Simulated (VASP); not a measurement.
# CsCrBr3 (Pm-3m) in VASP: a series of runs

One crystal, CsCrBr3, is run at these levels: PBE; tasks: single point, relaxation of cell and atoms.

All numbers are computed with VASP 6.6.1; they aren't measurements. Logs are shortened: lines on timing, memory, paths and dates and some standing lists are left out, and cuts for length are marked.

### Step 1. The structure

The structure is cubic, space group Pm-3m (No. 221). The conventional cell has a = 5.363 Å, b = 5.363 Å, c = 5.363 Å, α = 90.00°, β = 90.00°, γ = 90.00°. Around Cr (site symmetry m-3m) lie 6 Br at 2.68 Å. Around Br (site symmetry 4/mmm) lie 2 Cr at 2.68 Å. Cs (site symmetry m-3m) is surrounded by 12 Br at 3.79 Å.

The cell was built by a generator and needn't be a form met in nature.

### Step 2. Single point, PBE, collinear spin, typed start

Contents of INCAR:

```
SYSTEM = CsCrBr3
PREC = Accurate ; ENCUT = 520
EDIFF = 1E-7 ; ISMEAR = -1
SIGMA = 0.1 ; LREAL = .FALSE.
LASPH = .TRUE. ; NELM = 150
ALGO = Fast ; ISIF = 2
LWAVE = .FALSE. ; LCHARG = .FALSE.
ISPIN = 2 ; MAGMOM = 3.7 0 0 0 0
LORBIT = 11 ; LMAXMIX = 4
GGA = PE ; NBANDS = 33
```

Contents of KPOINTS:

```
regular mesh
0
G
  3 3 3
  0 0 0
```

Contents of POSCAR:

```
CsCrBr3
1.0
    5.3626835446      0.0000000000      0.0000000000
    0.0000000000      5.3626835446      0.0000000000
    0.0000000000      0.0000000000      5.3626835446
Cr Br Cs
1 3 1
Direct
    0.0000000000      0.0000000000      0.0000000000
    0.5000000000      0.0000000000      0.0000000000
    0.0000000000      0.5000000000      0.0000000000
    0.0000000000      0.0000000000      0.5000000000
    0.5000000000      0.5000000000      0.5000000000
```

Potentials or basis: VASP PAW PBE potentials, release 64 (Cr_pv, Br, Cs_sv).

The run is started by

```
$ cat potpaw_PBE.64/Cr_pv/POTCAR potpaw_PBE.64/Br/POTCAR potpaw_PBE.64/Cs_sv/POTCAR > POTCAR
$ mpirun -np 1 vasp_std > vasp.out
```

OUTCAR:

```text
SYSTEM = CsCrBr3
   PREC = Accurate
   ENCUT = 520
   EDIFF = 1E-7
   ISMEAR = -1
   LREAL = .FALSE.
   LASPH = .TRUE.
   NELM = 150
   ISIF = 2
   ISPIN = 2
   LORBIT = 11
   GGA = PE

 ion  position               nearest neighbor table
   1  0.000  0.000  0.000-   2 2.68   3 2.68   4 2.68   4 2.68   3 2.68   2 2.68
   2  0.500  0.000  0.000-   1 2.68   1 2.68
   3  0.000  0.500  0.000-   1 2.68   1 2.68
   4  0.000  0.000  0.500-   1 2.68   1 2.68
   5  0.500  0.500  0.500-

  LATTYP: Found a simple cubic cell.
 ALAT       =     5.3626835446

  Lattice vectors:

 A1 = (   5.3626835446,   0.0000000000,   0.0000000000)
 A2 = (   0.0000000000,   5.3626835446,   0.0000000000)
 A3 = (   0.0000000000,   0.0000000000,   5.3626835446)

Analysis of symmetry for initial positions (statically):
=====================================================================
 Subroutine PRICEL returns:
 Original cell was already a primitive cell.

 Routine SETGRP: Setting up the symmetry group for a
 simple cubic supercell.

 Subroutine GETGRP returns: Found 48 space group operations
 (whereof 48 operations were pure point group operations)
 out of a pool of 48 trial point group operations.

The static configuration has the point symmetry O_h .

Analysis of symmetry for dynamics (positions and initial velocities):
=====================================================================
 Subroutine PRICEL returns:
 Original cell was already a primitive cell.

 Routine SETGRP: Setting up the symmetry group for a
 simple cubic supercell.

 Subroutine GETGRP returns: Found 48 space group operations
 (whereof 48 operations were pure point group operations)
 out of a pool of 48 trial point group operations.

The dynamic configuration has the point symmetry O_h .

Analysis of structural, dynamic, and magnetic symmetry:
=====================================================================
 Subroutine PRICEL returns:
 Original cell was already a primitive cell.

 Routine SETGRP: Setting up the symmetry group for a
 simple cubic supercell.

 Subroutine GETGRP returns: Found 48 space group operations
 (whereof 48 operations were pure point group operations)
 out of a pool of 48 trial point group operations.

The overall configuration has the point symmetry O_h .

 Subroutine INISYM returns: Found 48 space group operations
 (whereof 48 operations are pure point group operations),
 and found     1 'primitive' translations

----------------------------------------------------------------------------------------

                                     Primitive cell

  volume of cell :     154.2221

  direct lattice vectors                    reciprocal lattice vectors
     5.362683545  0.000000000  0.000000000     0.186473804  0.000000000  0.000000000
     0.000000000  5.362683545  0.000000000     0.000000000  0.186473804  0.000000000
     0.000000000  0.000000000  5.362683545     0.000000000  0.000000000  0.186473804

  length of vectors
     5.362683545  5.362683545  5.362683545     0.186473804  0.186473804  0.186473804

  position of ions in fractional coordinates (direct lattice)
     0.000000000  0.000000000  0.000000000
     0.500000000  0.000000000  0.000000000
     0.000000000  0.500000000  0.000000000
     0.000000000  0.000000000  0.500000000
     0.500000000  0.500000000  0.500000000

  ion indices of the primitive-cell ions
   primitive index   ion index
                 1           1
                 2           2
                 3           3
                 4           4
                 5           5

----------------------------------------------------------------------------------------

 KPOINTS: regular mesh

Automatic generation of k-mesh.
 Grid dimensions read from file:
 generate k-points for:    3    3    3

 Generating k-lattice:

  Cartesian coordinates                     Fractional coordinates (reciprocal lattice)
     0.062157935  0.000000000  0.000000000     0.333333333  0.000000000  0.000000000
     0.000000000  0.062157935  0.000000000     0.000000000  0.333333333  0.000000000
     0.000000000  0.000000000  0.062157935     0.000000000  0.000000000  0.333333333

  Length of vectors
     0.062157935  0.062157935  0.062157935

  Shift w.r.t. Gamma in fractional coordinates (k-lattice)
     0.000000000  0.000000000  0.000000000

 Subroutine IBZKPT returns following result:
 ===========================================

 Found      4 irreducible k-points:

 Following reciprocal coordinates:
            Coordinates               Weight
  0.000000  0.000000  0.000000      1.000000
  0.333333  0.000000  0.000000      6.000000
  0.333333  0.333333  0.000000     12.000000
  0.333333  0.333333  0.333333      8.000000
   k-points           NKPTS =      4   k-points in BZ     NKDIM =      4   number of bands    NBANDS=     33
   number of dos      NEDOS =    301   number of ions     NIONS =      5
   total plane-waves  NPLWV =  64000
   dimension x,y,z NGX =    40 NGY =   40 NGZ =   40
   dimension x,y,z NGXF=    80 NGYF=   80 NGZF=   80
   ions per type =               1   3   1
   NGX,Y,Z   is equivalent  to a cutoff of  12.40, 12.40, 12.40 a.u.
   NGXF,Y,Z  is equivalent  to a cutoff of  24.80, 24.80, 24.80 a.u.
 SYSTEM =  CsCrBr3
   PREC   = accura    normal or accurate (medium, high low for compatibility)
   ISTART =      0    job   : 0-new  1-cont  2-samecut
   ICHARG =      2    charge: 1-file 2-atom 10-const
   ISPIN  =      2    spin polarized calculation?
   LNONCOLLINEAR =      F non collinear calculations
   LSORBIT =      F    spin-orbit coupling
   LASPH  =      T    aspherical Exc in radial PAW
   ENCUT  =  520.0 eV  38.22 Ry    6.18 a.u.   9.97  9.97  9.97*2*pi/ulx,y,z
   NELM   =    150;   NELMIN=  2; NELMDL= -5     # of ELM steps
   EDIFF  = 0.1E-06   stopping-criterion for ELM
   LREAL  =      F    real-space projection
   EDIFFG = 0.1E-05   stopping-criterion for IOM
   NSW    =      0    number of steps for IOM
   IBRION =     -1    ionic relax: 0-MD 1-quasi-New 2-CG
   NFREE  =      0    steps in history (QN), initial steepest desc. (CG)
   ISIF   =      2    stress and relaxation
   ISYM   =      2    0-nonsym 1-usesym 2-fastsym
   POTIM  = 0.5000    time-step for ionic-motion
   TEBEG  =    0.0;   TEEND  =   0.0 temperature during run
   PSTRESS=    0.0 pullay stress
   NELECT =      42.0000    total number of electrons
   NUPDOWN=      -1.0000    fix difference up-down
   EMIN   =  10.00;   EMAX   =-10.00  energy-range for DOS
   EFERMI =   0.00;   METHOD = LEGACY
   ISMEAR =    -1;   SIGMA  =   0.10  broadening in eV -4-tet -1-fermi 0-gaus
   EFERMI_NEDOS =   21; number of points for ismear=-14 and -15
   IALGO  =     68    algorithm
   IMIX   =      4    mixing-type and parameters
     AMIX     =   0.40;   BMIX     =  1.00
     AMIX_MAG =   1.60;   BMIX_MAG =  1.00
  volume/ion in A,a.u.               =      30.84       208.15
  Fermi-wavevector in a.u.,A,eV,Ry     =   1.061148  2.005278 15.320623  1.126034
  Thomas-Fermi vector in A             =   2.196553
   LORBIT       =     11    0 simple, 1 ext, 2 COOP (PROOUT), +10 PAW based schemes
   GGA     = PE    functional components
   LHFCALC =     F    Hartree Fock is set to
   AEXX    =    0.0000 exact exchange contribution
   IVDW    =     0    specifies the selected vdW correction
   LEPSILON=     F    determine dielectric tensor
   LRPA    =     F    only Hartree local field effects (RPA)
 spin polarized calculation
 RMM-DIIS sequential band-by-band and
  energy-cutoff  :      520.00
  volume of cell :      154.22
 maximum number of plane-waves:      4173
 NGX is ok and might be reduce to    40
   NGX = 19   NGY = 19   NGZ = 19

 number of electron      41.9999989 magnetization       3.9999949

 Free energy of the ion-electron system (eV)
  ---------------------------------------------------
  ext. energy  EPLUGINS =         0.00000000
  ---------------------------------------------------
  free energy    TOTEN  =       -21.05919785 eV

  energy without entropy =      -21.04308939  energy(sigma->0) =      -21.05114362

 E-fermi :   2.6483     XC(G=0):  -8.6048

 val. band max:        1.9222938581   @ k =   0.3333   0.0000   0.0000
 cond. band min:       2.9603386403   @ k =   0.3333   0.3333   0.3333
 fundamental gap:      1.0380447822
 Fermi energy:         2.6482936852

 spin component 1

 k-point     1 :       0.0000    0.0000    0.0000
  band No.  band energies     occupation
      1     -41.8966      1.00000
      2     -41.8966      1.00000
      3     -41.8966      1.00000
      4     -18.7968      1.00000
      5     -13.0461      1.00000
      6     -12.4217      1.00000
[... 25 lines left out ...]
     32      11.2049      0.00000
     33      11.2101      0.00000

 k-point     2 :       0.3333    0.0000    0.0000
  band No.  band energies     occupation
      1     -41.8967      1.00000
      2     -41.8966      1.00000
      3     -41.8966      1.00000
      4     -18.7920      1.00000
      5     -12.9341      1.00000
      6     -12.5284      1.00000
[... 25 lines left out ...]
     32       9.9796      0.00000
     33      10.5397      0.00000

 k-point     3 :       0.3333    0.3333    0.0000
  band No.  band energies     occupation
      1     -41.8967      1.00000
      2     -41.8966      1.00000
      3     -41.8966      1.00000
      4     -18.7880      1.00000
      5     -12.8119      1.00000
      6     -12.5483      1.00000
[... 25 lines left out ...]
     32       9.1909      0.00000
     33       9.7050      0.00000

 k-point     4 :       0.3333    0.3333    0.3333
  band No.  band energies     occupation
      1     -41.8966      1.00000
      2     -41.8966      1.00000
      3     -41.8966      1.00000
      4     -18.7847      1.00000
      5     -12.7125      1.00000
      6     -12.5383      1.00000
[... 25 lines left out ...]
     32       9.7469      0.00000
     33       9.8001      0.00000
 Fermi energy:         2.6482936852

 spin component 2

 k-point     1 :       0.0000    0.0000    0.0000
  band No.  band energies     occupation
      1     -38.1422      1.00000
      2     -38.1422      1.00000
      3     -38.1422      1.00000
      4     -18.7956      1.00000
      5     -13.0369      1.00000
      6     -12.4372      1.00000
[... 25 lines left out ...]
     32      11.7136      0.00000
     33      11.7137      0.00000

 k-point     2 :       0.3333    0.0000    0.0000
  band No.  band energies     occupation
      1     -38.1423      1.00000
      2     -38.1421      1.00000
      3     -38.1421      1.00000
      4     -18.7908      1.00000
      5     -12.9300      1.00000
      6     -12.5443      1.00000
[... 25 lines left out ...]
     32      10.6294      0.00000
     33      11.1083      0.00000

 k-point     3 :       0.3333    0.3333    0.0000
  band No.  band energies     occupation
      1     -38.1423      1.00000
      2     -38.1423      1.00000
      3     -38.1421      1.00000
      4     -18.7868      1.00000
      5     -12.8140      1.00000
      6     -12.5645      1.00000
[... 25 lines left out ...]
     32       9.8389      0.00000
     33      10.1480      0.00000

 k-point     4 :       0.3333    0.3333    0.3333
  band No.  band energies     occupation
      1     -38.1423      1.00000
      2     -38.1423      1.00000
      3     -38.1423      1.00000
      4     -18.7835      1.00000
      5     -12.7212      1.00000
      6     -12.5547      1.00000
[... 25 lines left out ...]
     32      10.6003      0.00000
     33      10.7187      0.00000

------------------------ aborting loop because EDIFF is reached ----------------------------------------

  FORCE on cell =-STRESS in cart. coord.  units (eV):
  Direction    XX          YY          ZZ          XY          YZ          ZX
  --------------------------------------------------------------------------------------
  -------------------------------------------------------------------------------------
  Total        0.0154336      0.0154336      0.0154336      0.0000000     -0.0000000      0.0000000
  in kB        0.1603361      0.1603361      0.1603361      0.0000000     -0.0000000      0.0000000
  external PRESSURE =       0.1603361 kB  Pullay stress =       0.0000000 kB

 VOLUME and BASIS-vectors are now :
 -----------------------------------------------------------------------------
  energy-cutoff  :      520.00
  volume of cell :      154.22
      direct lattice vectors                 reciprocal lattice vectors
     5.362683545  0.000000000  0.000000000     0.186473804  0.000000000  0.000000000
     0.000000000  5.362683545  0.000000000     0.000000000  0.186473804  0.000000000
     0.000000000  0.000000000  5.362683545     0.000000000  0.000000000  0.186473804

 POSITION                                       TOTAL-FORCE (eV/Angst)
 -----------------------------------------------------------------------------------
      0.00000      0.00000      0.00000         0.000000      0.000000      0.000000
      2.68134      0.00000      0.00000         0.000000      0.000000      0.000000
      0.00000      2.68134      0.00000         0.000000      0.000000      0.000000
      0.00000      0.00000      2.68134         0.000000      0.000000      0.000000
      2.68134      2.68134      2.68134         0.000000      0.000000      0.000000
 -----------------------------------------------------------------------------------
    total drift:                                0.000000      0.000000     -0.000000

  FREE ENERGIE OF THE ION-ELECTRON SYSTEM (eV)
  ---------------------------------------------------
  free  energy   TOTEN  =       -21.0591978485 eV

  energy  without entropy=      -21.0430893868  energy(sigma->0) =      -21.05114362

 total charge

# of ion       s       p       d       tot
------------------------------------------
    1        0.187   6.120   4.095  10.403
    2        1.607   3.265   0.014   4.885
    3        1.607   3.265   0.014   4.885
    4        1.607   3.265   0.014   4.885
    5        1.833   4.712   0.026   6.571
--------------------------------------------------
tot          6.841  20.626   4.162  31.629

 magnetization (x)

# of ion       s       p       d       tot
------------------------------------------
    1        0.050   0.020   3.651   3.720
    2        0.003  -0.035   0.008  -0.024
    3        0.003  -0.035   0.008  -0.024
    4        0.003  -0.035   0.008  -0.024
    5        0.000   0.001   0.001   0.001
--------------------------------------------------
tot          0.060  -0.085   3.677   3.651
```

Wall time 33 s (1 thread of Intel Xeon Platinum 8559C (Emerald Rapids), shared host); peak memory 0.29 GiB.

What came out:

| Quantity | Value |
| --- | --- |
| Free energy | -21.0592 eV |
| Pressure | 0.0 GPa |
| Band gap on the k mesh | none (metal or under the smearing width) |
| Net moment | 4.00 μB per cell |
| Site moments | Cr +3.72; Br -0.02; Cs +0.00 μB |
| Valence electrons inside the program's atomic spheres | Cr 10.40; Br 4.88; Cs 6.57 |

Caveat: the k mesh is coarse (spacing up to 0.39 Å⁻¹), so the values aren't converged; semilocal functionals often make such compounds metallic where correlation or magnetic order opens a gap, which also shifts bond lengths.

### Step 3. Relaxation of cell and atoms, PBE, collinear spin, typed start

This run uses another cell than the first one, of 33.40 Å³/atom, 1.083 times its volume.

Contents of INCAR:

```
SYSTEM = CsCrBr3
PREC = Accurate
ENCUT = 600
EDIFF = 1E-7
ISMEAR = -1
SIGMA = 0.1
LREAL = .False.
LASPH = .True.
NELM = 150
ALGO = Normal
ISIF = 3
LWAVE = .False.
LCHARG = .False.
ISPIN = 2
MAGMOM = 3.7 0 0 0 0
LORBIT = 11
LMAXMIX = 4
GGA = PE
IBRION = 2
NSW = 60
EDIFFG = -0.01
```

Contents of KPOINTS:

```
Automatic mesh
0
Gamma
  3 3 3
  0 0 0
```

POSCAR, as its differences from that of step 2:

```diff
@@ -2,5 +2,5 @@
 1.0
-    5.3626835446      0.0000000000      0.0000000000
-    0.0000000000      5.3626835446      0.0000000000
-    0.0000000000      0.0000000000      5.3626835446
+    5.5069736500      0.0000000000      0.0000000000
+    0.0000000000      5.5069736500      0.0000000000
+    0.0000000000      0.0000000000      5.5069736500
 Cr Br Cs
```

Potentials or basis: VASP PAW PBE potentials, release 64 (Cr_pv, Br, Cs_sv).

The run is started by

```
$ cat potpaw_PBE.64/Cr_pv/POTCAR potpaw_PBE.64/Br/POTCAR potpaw_PBE.64/Cs_sv/POTCAR > POTCAR
$ mpirun -np 1 vasp_std > vasp.out
```

It took 2.2 min on 1 thread of Intel Xeon Platinum 8559C (Emerald Rapids), shared host; peak memory 0.42 GiB.

Results (log left out):

```
Free energy                                           : -21.0603 eV
Relaxed volume                                        : 30.89 Å³/atom
Relaxed cell                                          : a = 5.365 Å, b = 5.365 Å, c = 5.365 Å, α = 90.00°, β = 90.00°, γ = 90.00°
Space group after relaxing (to 0.05 Å)                : Pm-3m (No. 221)
Energy gained by relaxing                             : 16.2 meV/atom
Ionic steps                                           : 3
Pressure after relaxing                               : 0.0 GPa
Band gap on the k mesh                                : none (metal or under the smearing width)
Net moment                                            : 4.00 μB per cell
Site moments                                          : Cr +3.72; Br -0.02; Cs +0.00 μB
Valence electrons inside the program's atomic spheres : Cr 10.40; Br 4.88; Cs 6.57
```

Step by step:
```
step  energy change (eV)  largest force (eV/Å)  pressure (GPa)  volume (Å³)
   1              0.0000                0.0000           -1.89       167.01
   2             -0.0746                0.0000           -0.59       157.66
   3             -0.0809                0.0000           -0.03       154.46
```

Final structure:
```yaml
crystal:
  lattice:
    - [5.36542, 0.00000, 0.00000]
    - [0.00000, 5.36542, 0.00000]
    - [0.00000, 0.00000, 5.36542]
  atoms:
    - { symbol: Cr, position: [0.00000, 0.00000, 0.00000] }
    - { symbol: Br, position: [0.50000, 0.00000, 0.00000] }
    - { symbol: Br, position: [0.00000, 0.50000, 0.00000] }
    - { symbol: Br, position: [0.00000, 0.00000, 0.50000] }
    - { symbol: Cs, position: [0.50000, 0.50000, 0.50000] }
```

Levels at points of the mesh, in eV from the Fermi level:
Spin up:
```csv
k point,band 20,band 21,band 22,band 23,band 24,band 25,band 26,band 27
"(0.00, 0.00, 0.00)",-1.86,-1.86,-1.86,-1.26,-1.26,1.16,3.27,3.55
```
Spin down:
| k point | band 16 | band 17 | band 18 | band 19 | band 20 | band 21 | band 22 | band 23 |
| --- | --- | --- | --- | --- | --- | --- | --- | --- |
| (0.00, 0.00, 0.00) | -2.81 | -2.36 | -2.36 | -2.36 | 1.38 | 1.38 | 1.38 | 1.60 |

Caveat: the k mesh is coarse (spacing up to 0.38 Å⁻¹), so the values aren't converged; semilocal functionals often make such compounds metallic where correlation or magnetic order opens a gap, which also shifts bond lengths. The run has no spin-orbit coupling, so splittings on Cs are missing.

[end of part 1 of 2]
